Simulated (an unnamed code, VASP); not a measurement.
# Cross-check of Nb (Nb(100)) between VASP and the unnamed code

Wanted: the spread between two codes on one cell, functional and k mesh. The structure shown is the end of the VASP relaxation below.

Calculated with the unnamed code; plane waves, with VASP 6.6.1 beside it; single point at RPBE.

In doubt: too few empty bands were carried, so the values of those runs are not to be relied on.

## 1. Starting point

The cell holds 16 atoms: 16 Nb. Cell: a = 6.680 Å, b = 6.680 Å, c = 20.010 Å, α = 90.0°, β = 90.0°, γ = 90.0°. It derives from Nb. As first built, before any earlier steps moved the atoms (in the runner's words): 4 layers of bcc Nb, cut at this functional's lattice. Vacuum lies along c.

As a file:

```cif
data_structure
_symmetry_space_group_name_H-M 'P 1'
_symmetry_Int_Tables_number 1
_cell_length_a 6.6797
_cell_length_b 6.6797
_cell_length_c 20.0098
_cell_angle_alpha 90.000
_cell_angle_beta 90.000
_cell_angle_gamma 90.000
_cell_volume 892.80
loop_
_atom_site_label
_atom_site_type_symbol
_atom_site_fract_x
_atom_site_fract_y
_atom_site_fract_z
_atom_site_occupancy
Nb1 Nb 0.25000 0.25000 0.37482 1
Nb2 Nb 0.75000 0.25000 0.37482 1
Nb3 Nb 0.25000 0.75000 0.37482 1
Nb4 Nb 0.75000 0.75000 0.37482 1
Nb5 Nb 0.00000 0.00000 0.45827 1
Nb6 Nb 0.50000 0.00000 0.45827 1
Nb7 Nb 0.00000 0.50000 0.45827 1
Nb8 Nb 0.50000 0.50000 0.45827 1
Nb9 Nb 0.25000 0.25000 0.54077 1
Nb10 Nb 0.75000 0.25000 0.54077 1
Nb11 Nb 0.25000 0.75000 0.54077 1
Nb12 Nb 0.75000 0.75000 0.54077 1
Nb13 Nb 0.00000 0.00000 0.61663 1
Nb14 Nb 0.50000 0.00000 0.61663 1
Nb15 Nb 0.00000 0.50000 0.61663 1
Nb16 Nb 0.50000 0.50000 0.61663 1
```

## 2. VASP: relaxation, RPBE

This run makes the geometry at which the two programs are then compared.

Lines of VASP's logs that name or quote its potential files are left out.

The input, INCAR:

```
SYSTEM = Nb
PREC = Normal
ENCUT = 440
EDIFF = 1E-05
NELM = 120
ISMEAR = 1
SIGMA = 0.15
LREAL = Auto
ALGO = Fast
GGA = RP
NBANDS = 109
LASPH = .TRUE.
LORBIT = 11
LWAVE = .FALSE.
LCHARG = .FALSE.
KPAR = 2
NCORE = 2
IBRION = 2
NSW = 40
ISIF = 2
EDIFFG = -0.03
POTIM = 0.4
MAXMIX = 40
IDIPOL = 3
LDIPOL = .TRUE.
DIPOL = 0.5 0.5 0.5
```

The input, POSCAR:

```
Nb
1.0
    6.6796823996      0.0000000000      0.0000000000
    0.0000000000      6.6796823996      0.0000000000
    0.0000000000      0.0000000000     20.0097617997
Nb
16
Selective dynamics
Direct
    0.2500000000      0.2500000000      0.3748170600  F F F
    0.7500000000      0.2500000000      0.3748170600  F F F
    0.2500000000      0.7500000000      0.3748170600  F F F
    0.7500000000      0.7500000000      0.3748170600  F F F
    0.0000000000      0.0000000000      0.4582723500  F F F
    0.5000000000      0.0000000000      0.4582723500  F F F
    0.0000000000      0.5000000000      0.4582723500  F F F
    0.5000000000      0.5000000000      0.4582723500  F F F
    0.2500000000      0.2500000000      0.5417276500  T T T
    0.7500000000      0.2500000000      0.5417276500  T T T
    0.2500000000      0.7500000000      0.5417276500  T T T
    0.7500000000      0.7500000000      0.5417276500  T T T
    0.0000000000      0.0000000000      0.6251829400  T T T
    0.5000000000      0.0000000000      0.6251829400  T T T
    0.0000000000      0.5000000000      0.6251829400  T T T
    0.5000000000      0.5000000000      0.6251829400  T T T
```

The input, KPOINTS:

```
Automatic mesh
0
Gamma
4 4 1
0 0 0
```

Potentials, in the order of the species: Nb_pv (PBE family, release 64).

Started as:

```
$ mpirun -np 4 vasp_std
```

Numbers of over 12 decimals in the logs are rounded to 6 here.

What it wrote:

```text
[banner, memory and clock lines left out]
running    4 mpi-ranks, on    1 nodes
 distrk:  each k-point on    2 cores,    2 groups
 distr:  one band on    2 cores,    1 groups

 POSCAR found type information on POSCAR Nb
 POSCAR found :  1 types and      16 ions
|                                                                             |
|               ----> ADVICE to this user running VASP <----                  |
|                                                                             |
|     You enforced a specific xc type in the INCAR file but a different       |
|     [... a line on the potential file left out ...]
|     I HOPE YOU KNOW WHAT YOU ARE DOING!                                     |
|                                                                             |

 LDA part: xc-table for (Slater+PW92), standard interpolation
 POSCAR, INCAR and KPOINTS ok, starting setup
 FFT: planning ... GRIDC
 FFT: planning ... GRID_SOFT
 FFT: planning ... GRID
 WAVECAR not read
 entering main loop
       N       E                     dE             d eps       ncg     rms          rms(c)
DAV:   1     0.187918160419E+04    0.18792E+04   -0.81955E+04  1652   0.126E+03
DAV:   2     0.266044711413E+02   -0.18526E+04   -0.17866E+04  1353   0.634E+02
DAV:   3    -0.143516525566E+03   -0.17012E+03   -0.15912E+03  2064   0.138E+02
DAV:   4    -0.159927979656E+03   -0.16411E+02   -0.15625E+02  1952   0.457E+01
DAV:   5    -0.161162739485E+03   -0.12348E+01   -0.11860E+01  2224   0.104E+01    0.571E+01
RMM:   6    -0.156649206945E+03    0.45135E+01   -0.17670E+02  1732   0.375E+01    0.286E+01
RMM:   7    -0.148251902968E+03    0.83973E+01   -0.50085E+01  1389   0.426E+01    0.202E+01
RMM:   8    -0.144934455352E+03    0.33174E+01   -0.16049E+01  1665   0.173E+01    0.112E+01
RMM:   9    -0.141332681905E+03    0.36018E+01   -0.63563E+00  1702   0.900E+00    0.831E+00
RMM:  10    -0.139154330058E+03    0.21784E+01   -0.59266E+00  1818   0.614E+00    0.325E+00
RMM:  11    -0.139368524149E+03   -0.21419E+00   -0.27381E+00  1907   0.311E+00    0.201E+00
RMM:  12    -0.139457061317E+03   -0.88537E-01   -0.84714E-01  1937   0.208E+00    0.130E+00
RMM:  13    -0.139522556287E+03   -0.65495E-01   -0.75864E-01  1845   0.129E+00    0.570E-01
RMM:  14    -0.139559662957E+03   -0.37107E-01   -0.37066E-01  2103   0.897E-01    0.345E-01
[...]
RMM:  33    -0.139620024433E+03   -0.61584E-04   -0.62999E-04   764   0.156E-02    0.128E-02
RMM:  34    -0.139620068130E+03   -0.43697E-04   -0.45632E-04   845   0.163E-02    0.120E-02
RMM:  35    -0.139620101818E+03   -0.33689E-04   -0.36482E-04   805   0.137E-02    0.114E-02
RMM:  36    -0.139620127232E+03   -0.25413E-04   -0.26495E-04   782   0.148E-02    0.105E-02
RMM:  37    -0.139620146628E+03   -0.19396E-04   -0.21390E-04   905   0.124E-02    0.106E-02
RMM:  38    -0.139620162859E+03   -0.16231E-04   -0.16713E-04   840   0.139E-02    0.887E-03
RMM:  39    -0.139620176143E+03   -0.13283E-04   -0.14551E-04   748   0.107E-02    0.105E-02
RMM:  40    -0.139620184623E+03   -0.84802E-05   -0.85699E-05   771   0.126E-02
   1 F= -.13962018E+03 E0= -.13960884E+03  d E =-.139620E+03
[... from here on, the cycles between the ionic steps are left out ...]
   3 F= -.13981077E+03 E0= -.13980527E+03  d E =-.190585E+00
   4 F= -.13981239E+03 E0= -.13980861E+03  d E =-.192209E+00
   5 F= -.13984190E+03 E0= -.13983856E+03  d E =-.295062E-01
   6 F= -.13987630E+03 E0= -.13987376E+03  d E =-.639109E-01
   7 F= -.13987675E+03 E0= -.13987419E+03  d E =-.643518E-01
   8 F= -.13987675E+03 E0= -.13987420E+03  d E =-.643550E-01
 curvature:  -3.22 expect dE=-0.373E-02 dE for cont linesearch -0.236E-04
 ZBRENT: accuracy reached
 trial: gam=-0.07526 g(F)=  0.116E-02 g(S)=  0.000E+00 ort = 0.446E-03 (trialstep = 0.242E+01)
 search vector abs. value=  0.124E-02
 bond charge predicted
       N       E                     dE             d eps       ncg     rms          rms(c)
DAV:   1    -0.139862963478E+03    0.13784E-01   -0.10497E+00  1626   0.644E+00    0.421E-01
RMM:   2    -0.139915821129E+03   -0.52858E-01   -0.26440E-01  1804   0.198E+00    0.139E+00
RMM:   3    -0.139874684237E+03    0.41137E-01   -0.79247E-02  1489   0.171E+00    0.427E-01
RMM:   4    -0.139877272125E+03   -0.25879E-02   -0.41183E-02  1886   0.652E-01    0.197E-01
RMM:   5    -0.139877368936E+03   -0.96811E-04   -0.77853E-03  1910   0.332E-01    0.115E-01
RMM:   6    -0.139877659512E+03   -0.29058E-03   -0.22439E-03  1822   0.136E-01    0.105E-01
RMM:   7    -0.139877827746E+03   -0.16823E-03   -0.12642E-03  1834   0.743E-02    0.117E-01
RMM:   8    -0.139877906927E+03   -0.79181E-04   -0.46050E-04  1511   0.458E-02    0.122E-01
RMM:   9    -0.139877941891E+03   -0.34964E-04   -0.22415E-04  1330   0.277E-02    0.117E-01
RMM:  10    -0.139877947478E+03   -0.55865E-05   -0.10698E-04  1194   0.210E-02    0.116E-01
RMM:  11    -0.139877951025E+03   -0.35473E-05   -0.56037E-05  1059   0.152E-02
   9 F= -.13987795E+03 E0= -.13987418E+03  d E =-.120215E-02
 trial-energy change:   -0.001202  1 .order   -0.001099   -0.002712    0.000514
 step:   2.0849(harm=  2.0301)  dis= 0.00604  next Energy=  -139.877986 (dE=-0.124E-02)
 reached required accuracy - stopping structural energy minimisation
```

From OUTCAR (step 2):

```text
ion  position               nearest neighbor table
   1  0.250  0.250  0.375-   5 2.89   6 2.89   7 2.89   8 2.89   9 3.34   3 3.34   2 3.34   3 3.34
                             2 3.34
   2  0.750  0.250  0.375-   5 2.89   6 2.89   7 2.89   8 2.89  10 3.34   4 3.34   1 3.34   4 3.34
                             1 3.34
   3  0.250  0.750  0.375-   5 2.89   6 2.89   7 2.89   8 2.89  11 3.34   4 3.34   1 3.34   1 3.34
                             4 3.34
   4  0.750  0.750  0.375-   5 2.89   6 2.89   7 2.89   8 2.89  12 3.34   3 3.34   2 3.34   2 3.34
                             3 3.34
   5  0.000  0.000  0.458-   1 2.89   2 2.89   3 2.89   4 2.89   9 2.89  10 2.89  11 2.89  12 2.89
                            13 3.34   7 3.34   6 3.34   7 3.34   6 3.34
   6  0.500  0.000  0.458-   1 2.89   2 2.89   3 2.89   4 2.89   9 2.89  10 2.89  11 2.89  12 2.89
                            14 3.34   8 3.34   5 3.34   8 3.34   5 3.34
   7  0.000  0.500  0.458-   1 2.89   2 2.89   3 2.89   4 2.89   9 2.89  10 2.89  11 2.89  12 2.89
                            15 3.34   8 3.34   5 3.34   5 3.34   8 3.34
   8  0.500  0.500  0.458-   1 2.89   2 2.89   3 2.89   4 2.89   9 2.89  10 2.89  11 2.89  12 2.89
                            16 3.34   7 3.34   6 3.34   6 3.34   7 3.34
   9  0.250  0.250  0.542-  13 2.89  14 2.89  15 2.89  16 2.89   5 2.89   6 2.89   7 2.89   8 2.89
                             1 3.34  10 3.34  11 3.34  11 3.34  10 3.34
  10  0.750  0.250  0.542-  13 2.89  14 2.89  15 2.89  16 2.89   5 2.89   6 2.89   7 2.89   8 2.89
                             2 3.34   9 3.34  12 3.34  12 3.34   9 3.34
  11  0.250  0.750  0.542-  13 2.89  14 2.89  15 2.89  16 2.89   5 2.89   6 2.89   7 2.89   8 2.89
                             3 3.34   9 3.34  12 3.34   9 3.34  12 3.34
  12  0.750  0.750  0.542-  13 2.89  14 2.89  15 2.89  16 2.89   5 2.89   6 2.89   7 2.89   8 2.89
                             4 3.34  10 3.34  11 3.34  10 3.34  11 3.34
  13  0.000  0.000  0.625-   9 2.89  10 2.89  11 2.89  12 2.89   5 3.34  14 3.34  15 3.34  15 3.34
                            14 3.34
  14  0.500  0.000  0.625-   9 2.89  10 2.89  11 2.89  12 2.89   6 3.34  13 3.34  16 3.34  16 3.34
                            13 3.34
  15  0.000  0.500  0.625-   9 2.89  10 2.89  11 2.89  12 2.89   7 3.34  13 3.34  16 3.34  13 3.34
                            16 3.34
  16  0.500  0.500  0.625-   9 2.89  10 2.89  11 2.89  12 2.89   8 3.34  14 3.34  15 3.34  14 3.34
                            15 3.34

  LATTYP: Found a simple tetragonal cell.
 ALAT       =     6.6796823996
 C/A-ratio  =     2.9956157498

 Subroutine GETGRP returns: Found 16 space group operations
 (whereof  8 operations were pure point group operations)

The static configuration has the point symmetry C_4v.
 The point group associated with its full space group is D_4h.

 Found      6 irreducible k-points:

   k-points           NKPTS =      6   k-points in BZ     NKDIM =      6   number of bands    NBANDS=    109

   dimension x,y,z NGX =    36 NGY =   36 NGZ =  108
   dimension x,y,z NGXF=    72 NGYF=   72 NGZF=  216

   ENCUT  =  440.0 eV  32.34 Ry    5.69 a.u.  11.42 11.42 34.22*2*pi/ulx,y,z

   NELECT =     176.0000    total number of electrons

 k-points in reciprocal lattice and weights: Automatic mesh
   0.00000000  0.00000000  0.00000000       0.062
   0.25000000  0.00000000  0.00000000       0.250
   0.50000000  0.00000000  0.00000000       0.125
   0.25000000  0.25000000  0.00000000       0.250
   0.50000000  0.25000000  0.00000000       0.250
   0.50000000  0.50000000  0.00000000       0.062

 dipolmoment           0.000000      0.000000     -0.031959 electrons x Angstroem

 average (electrostatic) potential at core
       1 -41.6461       2 -41.6461       3 -41.6461       4 -41.6461       5 -41.0266
       6 -41.0266       7 -41.0266       8 -41.0266       9 -40.8241      10 -40.8241
      11 -40.8241      12 -40.8241      13 -41.4964      14 -41.4964      15 -41.4964
      16 -41.4964

 E-fermi :  -0.4530

 k-point     1 :       0.0000    0.0000    0.0000
  band No.  band energies     occupation
    ...
     86      -0.4693      1.18245
     87      -0.4253      0.69247
     88      -0.4253      0.69247
     89      -0.4110      0.54592
     90      -0.4110      0.54592
     91      -0.3680      0.19057
     92      -0.3680      0.19057
     93      -0.2956     -0.05910
     94      -0.2593     -0.06967
     95      -0.1277     -0.00892
    ...

 k-point     2 :       0.2500    0.0000    0.0000
  band No.  band energies     occupation
    ...
     85      -0.6075      2.05592
     86      -0.5618      1.93671
     87      -0.4695      1.18497
     88      -0.4644      1.12783
     89      -0.4170      0.60575
     90      -0.3770      0.25188
     91      -0.2344     -0.05898
     92      -0.0760     -0.00218
     93      -0.0278     -0.00046
     94       0.0224     -0.00007
    ...

 k-point     3 :       0.5000    0.0000    0.0000
  band No.  band energies     occupation
    ...
     84      -0.8676      2.00066
     85      -0.8388      2.00167
     86      -0.8388      2.00167
     87      -0.6459      2.06987
     88      -0.6459      2.06987
     89      -0.3180     -0.02291
     90      -0.3180     -0.02291
     91      -0.2066     -0.04221
     92      -0.2066     -0.04221
     93      -0.1959     -0.03583
    ...

  Total      -13.8732955    -13.8732955     -5.4380587      0.0000000      0.0000000     -0.0000000
  in kB      -24.8964069    -24.8964069     -9.7589013      0.0000000      0.0000000     -0.0000000
  external PRESSURE =     -19.8505717 kB  Pullay stress =       0.0000000 kB

  energy-cutoff  :      440.00
  volume of cell :      892.80
      direct lattice vectors                 reciprocal lattice vectors
     6.679682400  0.000000000  0.000000000     0.149707717  0.000000000  0.000000000
     0.000000000  6.679682400  0.000000000     0.000000000  0.149707717  0.000000000
     0.000000000  0.000000000 20.009761800     0.000000000  0.000000000  0.049975607

 POSITION                                       TOTAL-FORCE (eV/Angst)
 -----------------------------------------------------------------------------------
      1.66992      1.66992      7.50000         0.000000      0.000000      0.739678
      5.00976      1.66992      7.50000        -0.000000     -0.000000      0.739678
      1.66992      5.00976      7.50000        -0.000000     -0.000000      0.739678
      5.00976      5.00976      7.50000        -0.000000      0.000000      0.739678
      0.00000      0.00000      9.16992         0.000000     -0.000000     -0.737127
      3.33984      0.00000      9.16992         0.000000      0.000000     -0.737127
      0.00000      3.33984      9.16992         0.000000      0.000000     -0.737127
      3.33984      3.33984      9.16992         0.000000     -0.000000     -0.737127
      1.66992      1.66992     10.82065        -0.000000      0.000000      0.009562
      5.00976      1.66992     10.82065        -0.000000     -0.000000      0.009562
      1.66992      5.00976     10.82065        -0.000000      0.000000      0.009562
      5.00976      5.00976     10.82065        -0.000000     -0.000000      0.009562
      6.67968      0.00000     12.33865         0.000000      0.000000     -0.012113
      3.33984      6.67968     12.33865         0.000000      0.000000     -0.012113
      0.00000      3.33984     12.33865         0.000000      0.000000     -0.012113
      3.33984      3.33984     12.33865         0.000000     -0.000000     -0.012113
 -----------------------------------------------------------------------------------
    total drift:                                0.000000     -0.000000     -0.053954

  FREE ENERGIE OF THE ION-ELECTRON SYSTEM (eV)
  ---------------------------------------------------
  free  energy   TOTEN  =      -139.8779510252 eV

  energy  without entropy=     -139.8666432901  energy(sigma->0) =     -139.87418178

 reached required accuracy - stopping structural energy minimisation

 vacuum level on the upper side and lower side of the slab         2.884         3.080

 total charge
# of ion       s       p       d       tot
------------------------------------------
    1        0.384   6.152   2.896   9.432
    2        0.384   6.152   2.896   9.432
    3        0.384   6.152   2.896   9.432
    4        0.384   6.152   2.896   9.432
    5        0.412   6.322   2.993   9.727
    6        0.412   6.322   2.993   9.727
    7        0.412   6.322   2.993   9.727
    8        0.412   6.322   2.993   9.727
    9        0.425   6.319   3.088   9.832
   10        0.425   6.319   3.088   9.832
   11        0.425   6.319   3.088   9.832
   12        0.425   6.319   3.088   9.832
   13        0.407   6.171   2.965   9.543
   14        0.407   6.171   2.965   9.543
   15        0.407   6.171   2.965   9.543
   16        0.407   6.171   2.965   9.543
--------------------------------------------------
tot          6.508  99.857  47.772 154.138

[... 3 further parts left out ...]
```

[end of part 1 of 2]

[Lines on the potential files, build, host, timing and source positions are cut from VASP's logs without a mark.]

[Logs are printed without paths, hosts, clocks, repeated set-up lines and the standing remarks that a program may print on its own settings, such as how far it seeks lower states.]

[Hosts, paths, dates, database ids (printed as entryN), source tags and the programs' standing remarks are cut or masked in the printed files.]

[The remark on too few empty bands rests on warnings of the unnamed-code runs; the VASP runs of these pairs gave none.]
